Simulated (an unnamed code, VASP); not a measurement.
# Cross-check of PtF2 between VASP and the unnamed code

Wanted: the spread between two codes on one cell, functional and k mesh. The cell is generated by rule, not measured, and may not be a known phase. The cell comes out of the VASP series on this material, whose earlier steps may have relaxed, scaled or displaced it; both programs get it as it stands.

Method: plane waves, with VASP 6.6.1 beside it; band structure at HSE06, in the unnamed code.

The structure was built from a prototype and need not be the compound's stable phase.

## Step 1: The structure

It takes space group P-3m1 (No. 164, trigonal). Conventional cell: a = 2.942 Å, b = 2.942 Å, c = 5.302 Å, α = 90.00°, β = 90.00°, γ = 120.00°. Nearest to Pt lie 6 F at 2.24 Å. Nearest to F lie 3 Pt at 2.24 Å. Farther neighbours and most contacts between anions are not listed.

Structure file:

```cif
data_structure
_symmetry_space_group_name_H-M 'P-3m1'
_symmetry_Int_Tables_number 164
_cell_length_a 2.9416
_cell_length_b 2.9416
_cell_length_c 5.3018
_cell_angle_alpha 90.000
_cell_angle_beta 90.000
_cell_angle_gamma 120.000
_cell_volume 39.73
loop_
_atom_site_label
_atom_site_type_symbol
_atom_site_symmetry_multiplicity
_atom_site_Wyckoff_symbol
_atom_site_fract_x
_atom_site_fract_y
_atom_site_fract_z
_atom_site_occupancy
Pt1 Pt 1 a 0.00000 0.00000 0.00000 1
F1 F 2 d 0.33333 0.66667 0.27530 1
```

## Step 2: unnamed code: band structure, HSE06

The unnamed code runs on its default PAW (the set named soft_2) files.

Levels along a path test the potential and the projectors away from the mesh points.

File input.yaml:

```yaml
crystal:
  lattice:
    - [2.941561819, 0.0, 0.0]
    - [-1.470780909, 2.547467262, 0.0]
    - [0.0, 0.0, 5.30178]
  atoms:
    - { symbol: Pt, position: [0.0, 0.0, 0.0] }
    - { symbol: F, position: [0.333333333, 0.666666667, 0.2753036815] }
    - { symbol: F, position: [0.666666667, 0.333333333, 0.7246963185] }
hamiltonian:
  xc: { exchange: pbe, correlation: pbe, exx: { coeff: 0.25, omega: 0.2 } }
  pseudopotentials: { kind: paw }
kpoints:
  mp_grid: { grid: [6, 6, 4] }
  band_path:
    path:
      - [0.0, 0.0, 0.0]
      - [0.42857, 0.0, 0.0]
      - [0.40476, 0.19048, 0.0]
      - [0.19048, 0.19048, 0.0]
      - [0.0, 0.0, 0.07143]
      - [0.0, 0.0, 0.5]
      - [0.42857, 0.0, 0.5]
      - [0.38095, 0.2381, 0.5]
      - [0.19048, 0.19048, 0.5]
      - [0.5, 0.0, 0.35714]
      - [0.33333, 0.33333, 0.0]
      - [0.33333, 0.33333, 0.5]
    npoints: 1
scf:
  occupations: { method: gaussian, width: 0.02 }
  n_extra_bands: 7
output:
  forces: true
  stress: true
  eigenvalues: true
```

Started as:

```bash
$ dft run input.yaml --threads 4 --pin off --max-ram 9216MiB --backend cpu --events-out ev --progress --plain --runs-dir out
```

Numbers of over 12 decimals in the logs are rounded to 6 here.

Log:

```text
Warning: output.stress: scf.convergence.dr2_threshold = 1e-7 eV (the SCF's general default) is looser than the 3e-10 eV advised for a printed stress (1e-10 eV for each atom of the cell: 3). What an SCF threshold leaves in a stress goes as its square root, and in the free energy as the threshold itself, and one threshold admits the most on a small cell: [figures from the program's tests cut] Set scf.convergence.dr2_threshold to 3e-10 eV or tighter. The threshold is an SCF's pass mark: one that does not reach it within its budget of iterations ends unconverged, or closes short of it on a stop that the run arms, and scf.convergence.dr2_threshold's page says what that costs each kind of run
Warning: output.stress: scf.exx.energy_threshold = 1e-6 eV is looser than the 3e-8 eV advised for a stress under a hybrid functional (1e-8 eV for each atom of the cell: 3). Every SCF of the exchange loop can meet its threshold on dr2 while the loop round them stops early: no threshold on dr2 bounds what that leaves in the stress. Set scf.exx.energy_threshold to 3e-8 eV or tighter. The threshold is the loop's pass mark: a loop that does not reach it within its budget of cycles ends unconverged, and scf.exx.energy_threshold's page has the law
scf.n_extra_bands = 7 over 16 filled bands (N_el = 32.0): the run solves 23 bands
Engine: dft, aarch64-unknown-linux-gnu
Pseudopotentials: kind: paw
Pseudopotential: Pt, paw, valence charge 18, recommended cutoff 420 eV (normal), Pt.paw
Pseudopotential: F, paw, valence charge 7, recommended cutoff 420 eV (normal), F.paw
Functional definition: unnamed
  parameter a_1 = 0.25
  parameter omega_1 = 0.2/angstrom
  exchange = pbe_x + (-a_1)*pbe_x_sr(omega_1) + a_1*exact_x_sr(omega_1)
  correlation = pbe_c
Crystal: 3 atoms, lattice volume = 39.729 Å³
Basis set: ecut = 420 eV, 761 PW (Γ), exchange–correlation on 40×40×72 points (8 copies of the dense FFT grid, shifted against one another)
Bands: 23, of which v1, the nominal top of the filled ones, is band 16 counted from 1 (15 counted from 0)
Symmetry: 12 space group operations
Space group: P-3m1 (ITA 164), of the structure as read, at distance tolerance 3.4e-5 Å
k-points: 24 of 144
Non-local potential: Pt, projectors of the file, l = 0: 3, l = 1: 2, l = 2: 2, l = 3: 1
Non-local potential: F, projectors of the file, l = 0: 2, l = 1: 2, l = 2: 1
PAW form: soft (Blöchl's): semilocal exchange-correlation on the pseudo side does not see the compensation charge
PAW frozen core: Pt, regenerated for the run's functional, and the local potential with it (the file was generated under x = pbe(κ = 0.804, μ = 0.219515), c = pbe(β = 0.066725))
PAW frozen core: F, regenerated for the run's functional, and the local potential with it (the file was generated under x = pbe(κ = 0.804, μ = 0.219515), c = pbe(β = 0.066725))
PAW one-centre angular grid: Pt, 590 points (default); XC on 64 Gauss nodes
PAW one-centre angular grid: F, 110 points (default); XC on 64 Gauss nodes
Initial density: superposition of atomic densities (neutral atoms: chi_scale 0, normalization atom), corrected by the library's trained network
Initial wavefunctions: pseudopotential atomic-orbital guess
Functional: x = pbe(κ = 0.804, μ = 0.219515), c = pbe(β = 0.066725), warm-up for x = pbe(κ = 0.804, μ = 0.219515) + 0.25 (exact − pbe) at short range (hse, ω = 0.2 Å⁻¹), c = pbe(β = 0.066725)
SCF iter   1: F=—  HF=-14134.663646 eV  |F-HF|=—  |Δ(HF+E_count)|=         —  Δρ=1.17e-2  dr2=1.29e-2  ethr=1.77e-3  ⟨swp⟩=10.5  Hψ=2605  notcnv=0
preconditioner: auto → none  [insulator: Δε(μ)=0.043 eV  Ē_g=17.290 eV  σ=0.020 eV  W_gap=0.52  n_scr=10 (ndim 8)  ℏωp=28.9 eV  f_vac=0.163  D(μ)=7.98/eV (n_scr^D=136)]
SCF iter   2: F=—  HF=-14134.661219 eV  |F-HF|=—  |Δ(HF+E_count)|=   2.43e-3  Δρ=5.38e-3  dr2=2.39e-3  ethr=4.02e-5  ⟨swp⟩=4.5  Hψ=1290  notcnv=0  defer=6
SCF iter   3: F=—  HF=-14134.662057 eV  |F-HF|=—  |Δ(HF+E_count)|=   8.38e-4  Δρ=3.89e-3  dr2=6.26e-3  ethr=7.46e-6  ⟨swp⟩=3.3  Hψ=1461  notcnv=0  defer=1  recentre
SCF iter   4: F=—  HF=-14134.661051 eV  |F-HF|=—  |Δ(HF+E_count)|=   1.01e-3  Δρ=1.04e-3  dr2=2.97e-4  ethr=7.46e-6  ⟨swp⟩=3.1  Hψ=1259  notcnv=0  defer=1
iter 5 solved again at ethr=1.35e-8 eV; its pass at ethr=9.29e-7 eV (dr2=4.33e-6 eV) is discarded
SCF iter   5: F=—  HF=-14134.661024 eV  |F-HF|=—  |Δ(HF+E_count)|=   2.71e-5  Δρ=2.17e-4  dr2=4.07e-6  ethr=1.35e-8  ⟨swp⟩=3.2  Hψ=2146  notcnv=0  defer=1
SCF iter   6: F=—  HF=-14134.661027 eV  |F-HF|=—  |Δ(HF+E_count)|=   2.43e-6  Δρ=1.67e-5  dr2=1.59e-7  ethr=1.27e-8  ⟨swp⟩=3.0  Hψ=997  notcnv=0  defer=1
SCF iter   7: F=—  HF=-14134.661027 eV  |F-HF|=—  |Δ(HF+E_count)|=   6.97e-9  Δρ=5.55e-6  dr2=5.49e-9  ethr=4.96e-10  ⟨swp⟩=3.0  Hψ=1155  notcnv=0  defer=1
SCF iter   8: F=-14134.661027 eV  HF=-14134.661027 eV  |F-HF|=7.19e-10  |Δ(HF+E_count)|=   8.16e-9  Δρ=1.85e-6  dr2=5.41e-10  ethr=1.72e-11  ⟨swp⟩=3.1  Hψ=1174  notcnv=0  defer=1
SCF 1 converged in 8 iterations: F = -14134.661027 eV  dr2 = 5.41e-10
  greatest PAW one-centre occupation: 1.000 electrons in one spin orbital (limit 2), on the Pt atom at site 0 (counted from 0), in its partial waves of l = 0
Initial density: handed on by an earlier stage of this run
Initial wavefunctions: those handed on with the density
[...]
Exchange kernel: α = 0.2500, screened, ω = 0.2000 Å⁻¹, Wigner–Seitz truncation, v(0) = 1122.9515 eV·Å³, q-mesh 6×6×4, nearest image of the exchange supercell L = 17.65 Å, pair-density grid 15×15×25, without the augmentation charges, whose exchange is taken in its separable form by FFT convolution over the k-point mesh (sized by the pseudopotential files, 18×18×36 at the most), smooth part of the exact exchange by density-matrix convolution
Frozen-core exchange: fock
[...]
SCF iter   1: F=—  HF=-14135.568779 eV  |F-HF|=—  |Δ(HF+E_count)|=         —  Δρ=1.11e-5  dr2=1.88e-5  ethr=6.30e-11  ⟨swp⟩=4.7  Hψ=2123  notcnv=0
preconditioner: auto → none  [insulator: Δε(μ)=0.057 eV  Ē_g=19.582 eV  σ=0.020 eV  W_gap=0.61  n_scr=10 (ndim 8)  ℏωp=28.9 eV  f_vac=0.174  D(μ)=4.23/eV (n_scr^D=54)]
SCF iter   2: F=—  HF=-14135.568866 eV  |F-HF|=—  |Δ(HF+E_count)|=   8.63e-5  Δρ=5.92e-6  dr2=1.55e-6  ethr=6.30e-11  ⟨swp⟩=3.7  Hψ=1257  notcnv=0  defer=2
SCF iter   3: F=—  HF=-14135.568873 eV  |F-HF|=—  |Δ(HF+E_count)|=   6.89e-6  Δρ=7.18e-6  dr2=1.35e-7  ethr=5.13e-11  ⟨swp⟩=3.5  Hψ=1138  notcnv=0  defer=2
Mixer restart at iter 3: flushing history
SCF iter   4: F=-14135.568873 eV  HF=-14135.568873 eV  |F-HF|=5.24e-9  |Δ(HF+E_count)|=   5.51e-7  Δρ=5.34e-6  dr2=1.63e-8  ethr=3.47e-11  ⟨swp⟩=3.1  Hψ=1033  notcnv=0  defer=2
SCF 9 converged in 4 iterations: F = -14135.568873 eV  dr2 = 1.63e-8
  Residual-converged pass: ⟨swp⟩=2.1  Hψ=914  notcnv=0  max |occ|·‖R‖ = 6.5e-6 eV (tolerance 6.7e-6 eV)  dr2=1.64e-8  dr2_onsite=3.87e-10  max |Δocc| = 1.0e-11
hybrid outer 1: dexx = +1.313e-4 eV, tail = 7.08e-8 eV
Exchange kernel: α = 0.2500, screened, ω = 0.2000 Å⁻¹, Wigner–Seitz truncation, v(0) = 1122.9515 eV·Å³, q-mesh 6×6×4, nearest image of the exchange supercell L = 17.65 Å, pair-density grid 15×15×25, without the augmentation charges, whose exchange is taken in its separable form by FFT convolution over the k-point mesh (sized by the pseudopotential files, 18×18×36 at the most), smooth part of the exact exchange by density-matrix convolution
Frozen-core exchange: fock
SCF iter   1: F=—  HF=-14135.568875 eV  |F-HF|=—  |Δ(HF+E_count)|=         —  Δρ=6.87e-6  dr2=1.90e-8  ethr=1.11e-9  ⟨swp⟩=3.4  Hψ=1140  notcnv=0
SCF iter   2: F=—  HF=-14135.568875 eV  |F-HF|=—  |Δ(HF+E_count)|=   1.42e-8  Δρ=5.89e-6  dr2=1.67e-8  ethr=4.90e-11  ⟨swp⟩=3.1  Hψ=1127  notcnv=0  defer=2
iter 3 solved again at ethr=1.00e-12 eV; its pass at ethr=4.84e-11 eV (dr2=8.48e-11 eV) is discarded
SCF iter   3: F=—  HF=-14135.568875 eV  |F-HF|=—  |Δ(HF+E_count)|=   1.84e-9  Δρ=6.26e-7  dr2=3.15e-10  ethr=1.08e-12 (applied; sched 1.00e-12)  ⟨swp⟩=3.2  Hψ=2070  notcnv=0
eigensolver tolerance schedule: the retry pair's looser diagonalisation over-reported the residual by 0.46 of it (diagonalisation noise at 0.47 of the residual, at the tolerance the schedule requests for it); recorded, not acted on — ethr = c·dr2/N_el stays at c = 1.0e-1
SCF iter   4: F=-14135.568875 eV  HF=-14135.568875 eV  |F-HF|=6.91e-11  |Δ(HF+E_count)|=  6.09e-10  Δρ=5.99e-7  dr2=8.53e-11  ethr=1.00e-12  ⟨swp⟩=2.8  Hψ=970  notcnv=0
SCF 10 converged in 4 iterations: F = -14135.568875 eV  dr2 = 8.53e-11
  Residual-converged pass: ⟨swp⟩=3.0  Hψ=1166  notcnv=0  max |occ|·‖R‖ = 2.6e-7 eV (tolerance 2.7e-7 eV)  dr2=8.66e-11  dr2_onsite=5.03e-12  max |Δocc| = 8.5e-14
hybrid outer 2: dexx = +2.315e-8 eV, tail = 1.86e-10 eV, Δε = 2.50e-4 eV (about 1.12e-5 eV left of the loop's levels), ΔF = 1.31e-4 eV/Å (tail 4.71e-5)
exact exchange: an outer loop of this run ended on a state whose frontier levels can be filled otherwise, and a further loop was made from that state with electrons moved between them. It converged no lower than the two loops' stops tell apart, in 8 SCF iterations, so its state is not used
NSCF: frozen V_eff on 12 k-points
hybrid SCF converged: 5 outer / 31 inner (+8 warm-up), last move |dexx| = 1.28e-10 eV, tail = 6.75e-11 eV
Stability not checked: this state was not tested for a lower state beside it, because the functional holds exact exchange (a hybrid, or Hartree-Fock), whose exchange loop this test does not read (fock_operator; see scf.lower_state_search)
Free energy (F): -14135.568875 eV
Frozen-core exchange: fock
Harris-Foulkes:  -14135.568875 eV  (|F-HF|=7.28e-12)
Internal energy: -14135.568025 eV  (E = F + TS)
E sigma→0 (E₀):  -14135.568450 eV
Entropy (-TS):   -0.000851 eV (-0.284 meV/atom)
Fermi energy:    9.072867 eV
--- Per-component energies (eV) ---
  E_band       = -457.192910
  E_kinetic    = 1049.668915
  E_local      = -3701.158526  (includes V_loc(G=0)·N_el)
  E_nonlocal   = 350.461299
  E_hartree    = 1421.500645
  E_xc         = -332.045242
  E_vxc        = -396.614984  (∫ρ·V_xc dr)
  E_exx        = -115.934709  (= α·E_x^exact, valence–valence)
  E_paw        = -9824.827615  (= ΣΔE_a)
  E_vpaw       = -370.685689  (= ΣTr[D̂ρ^β])
  E_aug_tail   = 0.004229  (compensation charges beyond the density's cutoff)
  E_ewald      = -2981.149092
  E_core_change = -2.087928  (= ΣΔE_core)
  E_smearing   = -0.000851  (= −TS)
  E_closure    = 0.000000  (closes the sum)
  Σ components = -14135.568875   (vs F -14135.568875, Δ=0.00e0)
--- Forces (eV/Å), atoms counted from 1 ---
  atom   1  Pt     0.00000000    -0.00000000     0.00000000
  atom   2  F     -0.00000000    -0.00000000    -0.43063691
  atom   3  F      0.00000000     0.00000000     0.43063691
  max |Σ_I F_I| component: 1.58e-30 eV/Å
--- Stress (GPa, compression-positive) ---
        8.447103       0.000000      -0.000000
        0.000000       8.447103       0.000000
       -0.000000       0.000000      -2.719343
  P = ⅓ Tr σ = 4.7250 GPa (47.250 kbar)
--- Band table (eV; the first three rows and the last of 24) ---
  k-point 0: bands = [... 12 lower, 5.0411, 5.5757, 5.5757, 8.2552, 8.2552, 10.1244, 17.5419, 20.9078, ... 3 higher]
  k-point 1: bands = [... 12 lower, 5.1943, 5.5769, 5.5769, 8.2810, 8.2810, 10.5428, 16.7360, 21.9018, ... 3 higher]
  k-point 2: bands = [... 12 lower, 5.2896, 5.5780, 5.5780, 8.3066, 8.3066, 11.0073, 16.0318, 23.0196, ... 3 higher]
  k-point 23: bands = [... 12 lower, 6.1600, 6.1600, 6.9262, 9.5647, 9.5647, 16.9752, 19.4558, 19.4558, ... 3 higher]
```

Wall time 52 s (4 threads of Arm Neoverse V1, shared host); peak memory 1.1 GiB.

Reading the cycles: dr2 is the Hartree energy of the density residual (eV), the measure of convergence; HF is the Harris–Foulkes estimate of the energy, which meets the free energy F at convergence.

[end of part 1 of 2]

[Lines on the potential files, build, host, timing and source positions are cut from VASP's logs without a mark.]

[Logs are printed without paths, hosts, clocks, repeated set-up lines and the standing remarks that a program may print on its own settings, such as how far it seeks lower states.]

[Hosts, paths, dates, database ids (printed as entryN), source tags and the programs' standing remarks are cut or masked in the printed files.]
